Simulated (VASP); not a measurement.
A snapshot from molecular dynamics of Si, step 191; the first frame, the perfect lattice, has an electronic free energy F (no ionic kinetic energy) of -5.314 eV/atom.

Consider the following.

```xyz
64
Lattice="10.8620 0.0000 0.0000 0.0000 10.8620 0.0000 0.0000 0.0000 10.8620" Properties=species:S:1:pos:R:3 pbc="T T T"
Si     5.5443     0.2065    10.7668
Si     6.8880     1.2064     1.4777
Si     8.1634     2.6463     0.1320
Si     9.4637     4.2889     1.2279
Si     8.1565    10.6374     2.8802
Si     9.3996     1.4536     3.9518
Si    10.8024    10.7597     0.0841
Si     1.2255     1.3687     1.2832
Si     2.7379     2.7567     0.0299
Si     4.1283     3.9373     1.5082
Si     5.2743     5.3637     0.0175
Si     6.5697     6.8830     1.2079
Si     8.2922     8.2151    10.8266
Si     9.6044     9.3597     1.5876
Si     2.6923     0.1869     2.6267
Si     4.1345     1.3588     4.1957
Si     5.5675     2.6460     2.7948
Si     6.9268     4.2849     4.0059
Si     8.1611     5.6943     2.6131
Si     9.5476     6.7694     4.1710
Si     5.3671    10.7101     5.4627
Si     6.6853     1.4678     6.6412
Si     8.1036     2.8229     5.3582
Si     9.5338     3.9219     6.9468
Si     8.0944     0.1395     8.0506
Si     9.4667     1.3027     9.6146
Si     0.0769     5.5446    10.7506
Si     1.4733     6.6343     1.4276
Si     2.6762     8.0989     0.0259
Si     4.0444     9.7759     1.1269
Si    10.7105     2.7425     2.6198
Si     1.2517     3.8465     4.2231
Si     2.6816     5.2291     2.8539
Si     4.0730     6.7525     3.9291
Si     5.2885     8.2204     2.5163
Si     6.6800     9.2639     4.1249
Si     0.0349     0.1020     5.3663
Si     1.4166     1.2155     6.8395
Si     2.7888     2.6403     5.5455
Si     4.0129     4.2871     6.6498
Si     5.4768     5.6075     5.2752
Si     6.9059     6.6220     6.9059
Si     8.1342     8.0376     5.5638
Si     9.4524     9.6132     6.7028
Si     2.7975    10.7822     8.1962
Si     4.0533     1.4150     9.3267
Si     5.3728     2.8599     7.9729
Si     6.7798     3.8873     9.6144
Si     8.1885     5.2387     8.2446
Si     9.5641     6.8270     9.4362
Si     0.2276     8.0730     2.8719
Si     1.5305     9.6203     4.0639
Si    10.7254     5.2811     5.4962
Si     1.2527     6.9044     6.6923
Si     2.7693     8.1748     5.4494
Si     4.1387     9.4144     6.8807
Si     0.0896     2.5667     8.2324
Si     1.3521     4.1406     9.4173
Si     2.6474     5.5678     8.0785
Si     3.9853     6.8122     9.5060
Si     5.5109     8.0747     8.2871
Si     6.8394     9.6512     9.4698
Si    10.7415     8.2675     8.0020
Si     1.3079     9.4031     9.5738
```

Calculation: PBE GGA, VASP's PBE PAW potentials (set 64) (plane waves; VASP 6.6.1). Settings: PREC = Normal, LREAL = Auto, ISYM = 0, EDIFF = 1E-5, 300 eV cut-off, 1×1×1 Γ-centred mesh, Fermi-Dirac smearing of 0.026 eV, potentials Si.

Problem. Give F per atom of this frame and the forces (eV/Å).

Solution. -5.272 eV/atom.
```json
[
 {"atom": "Si1", "Fx": "-0.69", "Fy": "-0.23", "Fz": "-0.55"},
 {"atom": "Si2", "Fx": "0.11", "Fy": "0.38", "Fz": "0.28"},
 {"atom": "Si3", "Fx": "0.12", "Fy": "0.18", "Fz": "0.10"},
 {"atom": "Si4", "Fx": "0.25", "Fy": "-0.48", "Fz": "0.52"},
 {"atom": "Si5", "Fx": "-0.34", "Fy": "0.29", "Fz": "-0.13"},
 {"atom": "Si6", "Fx": "0.10", "Fy": "-0.90", "Fz": "1.08"},
 {"atom": "Si7", "Fx": "-0.20", "Fy": "-0.41", "Fz": "-0.18"},
 {"atom": "Si8", "Fx": "0.43", "Fy": "0.86", "Fz": "0.05"},
 {"atom": "Si9", "Fx": "-0.42", "Fy": "-0.33", "Fz": "-0.81"},
 {"atom": "Si10", "Fx": "-0.38", "Fy": "0.26", "Fz": "-0.36"},
 {"atom": "Si11", "Fx": "0.48", "Fy": "-0.47", "Fz": "-0.36"},
 {"atom": "Si12", "Fx": "1.93", "Fy": "-0.05", "Fz": "-0.35"},
 {"atom": "Si13", "Fx": "-1.32", "Fy": "-0.08", "Fz": "0.36"},
 {"atom": "Si14", "Fx": "0.05", "Fy": "0.00", "Fz": "-0.76"},
 {"atom": "Si15", "Fx": "0.67", "Fy": "-0.15", "Fz": "0.34"},
 {"atom": "Si16", "Fx": "-0.10", "Fy": "-0.28", "Fz": "-1.16"},
 {"atom": "Si17", "Fx": "0.34", "Fy": "0.28", "Fz": "0.58"},
 {"atom": "Si18", "Fx": "-0.64", "Fy": "-0.63", "Fz": "-0.39"},
 {"atom": "Si19", "Fx": "-0.44", "Fy": "-0.14", "Fz": "-0.39"},
 {"atom": "Si20", "Fx": "0.04", "Fy": "0.37", "Fz": "-0.49"},
 {"atom": "Si21", "Fx": "0.72", "Fy": "0.57", "Fz": "-0.24"},
 {"atom": "Si22", "Fx": "0.18", "Fy": "-0.57", "Fz": "0.03"},
 {"atom": "Si23", "Fx": "0.52", "Fy": "-0.19", "Fz": "0.50"},
 {"atom": "Si24", "Fx": "-0.16", "Fy": "-0.47", "Fz": "-0.67"},
 {"atom": "Si25", "Fx": "0.05", "Fy": "0.23", "Fz": "-0.07"},
 {"atom": "Si26", "Fx": "0.31", "Fy": "-0.07", "Fz": "-0.59"},
 {"atom": "Si27", "Fx": "-0.06", "Fy": "-0.41", "Fz": "0.42"},
 {"atom": "Si28", "Fx": "-0.26", "Fy": "0.53", "Fz": "0.14"},
 {"atom": "Si29", "Fx": "0.39", "Fy": "0.49", "Fz": "0.56"},
 {"atom": "Si30", "Fx": "-0.28", "Fy": "-0.95", "Fz": "0.85"},
 {"atom": "Si31", "Fx": "0.60", "Fy": "0.79", "Fz": "-0.43"},
 {"atom": "Si32", "Fx": "0.06", "Fy": "0.42", "Fz": "-0.66"},
 {"atom": "Si33", "Fx": "-0.06", "Fy": "-0.39", "Fz": "-0.03"},
 {"atom": "Si34", "Fx": "-0.85", "Fy": "1.33", "Fz": "0.18"},
 {"atom": "Si35", "Fx": "-0.48", "Fy": "0.58", "Fz": "0.40"},
 {"atom": "Si36", "Fx": "0.18", "Fy": "0.31", "Fz": "0.04"},
 {"atom": "Si37", "Fx": "-0.52", "Fy": "-0.27", "Fz": "-0.67"},
 {"atom": "Si38", "Fx": "0.20", "Fy": "0.51", "Fz": "0.23"},
 {"atom": "Si39", "Fx": "-0.70", "Fy": "0.27", "Fz": "0.05"},
 {"atom": "Si40", "Fx": "0.53", "Fy": "0.00", "Fz": "0.23"},
 {"atom": "Si41", "Fx": "0.45", "Fy": "-0.80", "Fz": "1.05"},
 {"atom": "Si42", "Fx": "-1.13", "Fy": "0.53", "Fz": "0.06"},
 {"atom": "Si43", "Fx": "0.18", "Fy": "0.40", "Fz": "-0.56"},
 {"atom": "Si44", "Fx": "-0.29", "Fy": "0.64", "Fz": "-0.32"},
 {"atom": "Si45", "Fx": "-1.07", "Fy": "-1.00", "Fz": "0.18"},
 {"atom": "Si46", "Fx": "0.60", "Fy": "1.10", "Fz": "1.19"},
 {"atom": "Si47", "Fx": "-0.11", "Fy": "-0.10", "Fz": "0.52"},
 {"atom": "Si48", "Fx": "-0.83", "Fy": "0.88", "Fz": "-0.46"},
 {"atom": "Si49", "Fx": "-0.04", "Fy": "0.33", "Fz": "0.95"},
 {"atom": "Si50", "Fx": "-0.64", "Fy": "0.11", "Fz": "-0.47"},
 {"atom": "Si51", "Fx": "-0.36", "Fy": "-0.32", "Fz": "-0.04"},
 {"atom": "Si52", "Fx": "-0.38", "Fy": "-0.12", "Fz": "0.20"},
 {"atom": "Si53", "Fx": "1.00", "Fy": "0.39", "Fz": "0.23"},
 {"atom": "Si54", "Fx": "-0.16", "Fy": "-0.77", "Fz": "-0.10"},
 {"atom": "Si55", "Fx": "0.26", "Fy": "-0.30", "Fz": "-0.64"},
 {"atom": "Si56", "Fx": "-0.05", "Fy": "-0.56", "Fz": "0.41"},
 {"atom": "Si57", "Fx": "-0.31", "Fy": "0.05", "Fz": "0.15"},
 {"atom": "Si58", "Fx": "0.78", "Fy": "-0.51", "Fz": "0.57"},
 {"atom": "Si59", "Fx": "-0.28", "Fy": "-0.04", "Fz": "-0.44"},
 {"atom": "Si60", "Fx": "0.49", "Fy": "-0.49", "Fz": "0.17"},
 {"atom": "Si61", "Fx": "0.42", "Fy": "0.11", "Fz": "-0.57"},
 {"atom": "Si62", "Fx": "0.53", "Fy": "-0.88", "Fz": "0.24"},
 {"atom": "Si63", "Fx": "0.83", "Fy": "-0.37", "Fz": "0.89"},
 {"atom": "Si64", "Fx": "-0.25", "Fy": "0.52", "Fz": "-0.85"}
]
```

Γ alone is not a converged mesh for a 64-atom cell of Si, so the energies and forces hold for this mesh only and shift with a denser one. The cell is a supercell, built from Si (diamond). Its lattice is the typed one, not relaxed at this level.
